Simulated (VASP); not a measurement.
These are AM05 GGA, VASP's PBE PAW potentials (set 64) (plane waves; VASP 6.6.1) values and carry that method's errors.

VASP ran on this input.

### KPOINTS
```
Automatic mesh
0
Gamma
7 7 7
0 0 0
```

**INCAR**
```
SYSTEM  =  Ag2O
PREC  =  Accurate; ENCUT  =  520; LREAL  =  .FALSE.
LASPH  =  .TRUE.
EDIFF  =  1E-7; NELM  =  100; ALGO  =  Normal
LMAXMIX  =  4
ISMEAR  =  1; SIGMA  =  0.1
GGA  =  AM
ISIF  =  2
LWAVE  =  .FALSE.; LCHARG  =  .FALSE.
```

### POSCAR
```
Ag2O
1
    4.6200580688     0.0000000000     0.0000000000
    0.0000000000     4.6200580688     0.0000000000
    0.0000000000     0.0000000000     4.6200580688
Ag O
4 2
Direct
  0.7500000000   0.2500000000   0.7500000000
  0.2500000000   0.7500000000   0.7500000000
  0.7500000000   0.7500000000   0.2500000000
  0.2500000000   0.2500000000   0.2500000000
  0.0000000000   0.0000000000   0.0000000000
  0.5000000000   0.5000000000   0.5000000000
```

POTCAR, in this order: Ag O (PBE.64 set). Program: vasp_std.

Output of the run:

### OSZICAR
```
       N       E                     dE             d eps       ncg     rms          rms(c)
DAV:   1     0.395091932717E+03    0.39509E+03   -0.29239E+04  1320   0.165E+03
DAV:   2    -0.376593344906E+01   -0.39886E+03   -0.38798E+03  1470   0.371E+02
DAV:   3    -0.259342610668E+02   -0.22168E+02   -0.21850E+02  1470   0.872E+01
DAV:   4    -0.261964598071E+02   -0.26220E+00   -0.26182E+00  1420   0.101E+01
DAV:   5    -0.261989464007E+02   -0.24866E-02   -0.24847E-02  1523   0.946E-01    0.248E+01
DAV:   6    -0.225726051582E+02    0.36263E+01   -0.21827E+01  1610   0.368E+01    0.143E+01
DAV:   7    -0.223902194723E+02    0.18239E+00   -0.19585E+00  1406   0.117E+01    0.102E+01
DAV:   8    -0.224653104686E+02   -0.75091E-01   -0.12259E+00  1457   0.598E+00    0.387E+00
DAV:   9    -0.223594666988E+02    0.10584E+00   -0.30256E-01  1692   0.358E+00    0.108E+00
DAV:  10    -0.223565342802E+02    0.29324E-02   -0.48378E-02  1347   0.124E+00    0.157E-01
DAV:  11    -0.223566258826E+02   -0.91602E-04   -0.51456E-04  1494   0.141E-01    0.945E-02
DAV:  12    -0.223566579652E+02   -0.32083E-04   -0.75140E-05  1666   0.658E-02    0.548E-02
DAV:  13    -0.223566477202E+02    0.10245E-04   -0.61589E-05  1728   0.600E-02    0.384E-03
DAV:  14    -0.223566484985E+02   -0.77826E-06   -0.68345E-06  1340   0.160E-02    0.492E-03
DAV:  15    -0.223566484615E+02    0.36991E-07   -0.81928E-07  1438   0.523E-03
   1 F= -.22356648E+02 E0= -.22356820E+02  d E =0.515219E-03
```

### OUTCAR
```
------------------------ aborting loop because EDIFF is reached ----------------------------------------
  FORCE on cell =-STRESS in cart. coord.  units (eV):
  Direction    XX          YY          ZZ          XY          YZ          ZX
  --------------------------------------------------------------------------------------
  Total        3.7572280      3.7572280      3.7572280      0.0000000      0.0000000      0.0000000
  in kB       61.0429942     61.0429942     61.0429942      0.0000000      0.0000000      0.0000000
  external PRESSURE =      61.0429942 kB  Pullay stress =       0.0000000 kB
  volume of cell :       98.61
      direct lattice vectors                 reciprocal lattice vectors
     4.620058069  0.000000000  0.000000000     0.216447496  0.000000000  0.000000000
     0.000000000  4.620058069  0.000000000     0.000000000  0.216447496  0.000000000
     0.000000000  0.000000000  4.620058069     0.000000000  0.000000000  0.216447496
  FREE ENERGIE OF THE ION-ELECTRON SYSTEM (eV)
  ---------------------------------------------------
  free  energy   TOTEN  =       -22.3566484615 eV

  energy  without entropy=      -22.3571636804  energy(sigma->0) =      -22.35682020
```
(Selected blocks of OUTCAR.)

The compound is Ag2O in the cuprite structure. This cell is one point of a volume scan, at 0.94 of the reference volume.
